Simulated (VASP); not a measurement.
Here is the system:

```xyz
2
Lattice="0.0000 3.2101 3.2101 3.2101 0.0000 3.2101 3.2101 3.2101 0.0000" Properties=species:S:1:pos:R:3 pbc="T T T"
Cr     0.0000     0.0000     0.0000
Sb     1.6050     1.6050     1.6050
```
Starting moments (μB, in the order of the record's atoms Cr Sb): 3.0 0.0.

All values below come from PBEsol GGA, VASP's PBE PAW potentials (set 64) (plane waves; VASP). Numerical set-up: 400 eV cut-off, 9×9×9 Γ-centred mesh, first-order Methfessel-Paxton smearing of 0.10 eV, potentials Cr_pv Sb.

Energy and stress use the plane-wave basis of the starting cell. The moments were started parallel, and other spin orders were not tried in this run.

Task: The ions, cell shape and volume are relaxed. Give the cell that the relaxation ends in.

Result: 
```xyz
2
Lattice="0.0000 3.0107 3.0107 3.0107 0.0000 3.0107 3.0107 3.0107 0.0000" Properties=species:S:1:pos:R:3 pbc="T T T"
Cr     0.0000     0.0000     0.0000
Sb     1.5053     1.5053     1.5053
```
Space group F-43m (216), at a tolerance of 0.03 Å. The cell ends with 3.00 μB, on the sites 3.13 -0.25 μB.

Task: How do energy and volume change from the first to the last step?

Result: The energy (σ→0) changes by -154.7 meV/atom and the volume by -17.5 %, in 3 ionic steps.

```csv
step,E(σ→0) (eV),max force (eV/Å),pressure (GPa),volume (Å³)
1,-12.9723,0.000,-7.11,66.16
2,-13.2737,0.000,1.79,53.07
3,-13.2818,0.000,-0.02,54.58
```

The structure was generated: CrSb was put into the zinc blende type (F-43m), which need not be its known phase. This run relaxes it. Symmetry was kept, so distortions that lower it aren't found.
